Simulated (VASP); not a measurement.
OSZICAR of a VASP run on ZnInGaO4 (space group R3m):

**OSZICAR**
```
       N       E                     dE             d eps       ncg     rms          rms(c)
DAV:   1     0.564953163833E+03    0.56495E+03   -0.20920E+04  4987   0.176E+03
DAV:   2     0.369356283748E+02   -0.52802E+03   -0.50677E+03  5445   0.468E+02
DAV:   3    -0.385765616988E+02   -0.75512E+02   -0.73725E+02  5364   0.175E+02
DAV:   4    -0.424478217074E+02   -0.38713E+01   -0.38413E+01  6507   0.425E+01
DAV:   5    -0.425485384772E+02   -0.10072E+00   -0.10057E+00  5993   0.626E+00    0.171E+01
DAV:   6    -0.378349117754E+02    0.47136E+01   -0.14108E+01  8655   0.573E+01    0.105E+01
DAV:   7    -0.378286613906E+02    0.62504E-02   -0.22784E+00  5360   0.100E+01    0.525E+00
DAV:   8    -0.377510502694E+02    0.77611E-01   -0.31018E-01  6891   0.447E+00    0.196E+00
DAV:   9    -0.377339846587E+02    0.17066E-01   -0.84807E-02  8135   0.337E+00    0.313E-01
DAV:  10    -0.377346850611E+02   -0.70040E-03   -0.12196E-02  5673   0.793E-01    0.161E-01
DAV:  11    -0.377349178414E+02   -0.23278E-03   -0.22362E-03  6498   0.326E-01    0.687E-02
DAV:  12    -0.377351284794E+02   -0.21064E-03   -0.37400E-04  5529   0.174E-01    0.208E-02
DAV:  13    -0.377351625759E+02   -0.34096E-04   -0.72997E-05  5923   0.838E-02    0.152E-02
DAV:  14    -0.377351640806E+02   -0.15047E-05   -0.15593E-05  5881   0.440E-02    0.977E-03
DAV:  15    -0.377351648729E+02   -0.79236E-06   -0.35133E-06  5460   0.154E-02
   1 F= -.37735165E+02 E0= -.37732469E+02  d E =-.539239E-02
```

### Question
Which electronic solver shows in the log?

### Answer
It is blocked Davidson (ALGO = Normal, or the opening steps of other solvers). The INCAR had ALGO = Normal.

### Question
Can the final energy be trusted as converged?

### Answer
Only in the self-consistency loop, which finished and met its threshold. The plane-wave cutoff of 280 eV is too low for an oxide with these potentials, so the energy is not converged with the basis. It stopped with EDIFF = 1E-6, NELM = 100 (PBE GGA, plane waves, VASP's PBE PAW potentials (set 64)).

The structure was generated: ZnInGaO4 was put into an ordered model structure, which need not be its known phase. The cell was not relaxed at this level. The run is one of a series of settings (ENCUT = 280 against 400 in the base run), some of them coarse on purpose.
